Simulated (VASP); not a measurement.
Calculation: LDA (Ceperley-Alder, Perdew-Zunger), VASP's LDA PAW potentials (set 64) (plane waves; VASP).

VASP ran on this input.

### KPOINTS
```
Automatic mesh
0
Gamma
9 9 9
0 0 0
```

INCAR:
```
! general
SYSTEM  = LiCl
PREC    = Accurate
ENCUT   = 620   ! plane-wave cut-off (eV)
LREAL   = .FALSE.
LASPH   = .TRUE.   ! aspherical one-centre terms

! electronic loop
EDIFF   = 1E-6   ! SCF stop (eV)
NELM    = 100   ! most electronic steps
ALGO    = Normal

! smearing
ISMEAR  = 0   ! Gaussian
SIGMA   = 0.05   ! width (eV)

! ions
IBRION  = 2   ! conjugate gradients
NSW     = 40   ! most ionic steps
ISIF    = 3   ! ions, shape and volume
EDIFFG  = -0.02
PSTRESS = 50   ! kbar

! output
LWAVE   = .FALSE.
LCHARG  = .FALSE.
```

### POSCAR
```
LiCl
1
   -0.0000000000     2.4020978936     2.4020978936
    2.4020978936     0.0000000000     2.4020978936
    2.4020978936     2.4020978936    -0.0000000000
Li Cl
1 1
Direct
  0.0000000000   0.0000000000   0.0000000000
  0.5000000000   0.5000000000   0.5000000000
```

POTCAR, in this order: Li_sv Cl (LDA.64 set). Program: vasp_std.

Problem. What does the run give for the energy per atom (σ→0)?

Solution. 
```yaml
energy per atom (σ→0): -4.027 eV/atom
```

File OSZICAR:
```
...
DAV:   5    -0.812152966813E+01   -0.53075E-03   -0.53074E-03   862   0.539E-01    0.281E+00
DAV:   6    -0.806197801155E+01    0.59552E-01   -0.11410E-01   711   0.193E+00    0.194E+00
DAV:   7    -0.805452035935E+01    0.74577E-02   -0.39513E-02   922   0.120E+00    0.876E-01
DAV:   8    -0.805444565598E+01    0.74703E-04   -0.36224E-03   881   0.492E-01    0.105E-01
DAV:   9    -0.805442904457E+01    0.16611E-04   -0.18748E-04   805   0.999E-02    0.358E-02
DAV:  10    -0.805443174282E+01   -0.26982E-05   -0.13161E-05   810   0.314E-02    0.784E-03
DAV:  11    -0.805443162876E+01    0.11405E-06   -0.14690E-06   490   0.113E-02
   1 F= -.71893412E+01 E0= -.71893412E+01  d E =-.718934E+01
```

The compound is LiCl in the rock salt structure. It was relaxed first under an external pressure of 5 GPa. With PSTRESS set, F and E0 in the last line of OSZICAR are enthalpies, which include the pV term; the energy per atom leaves it out.
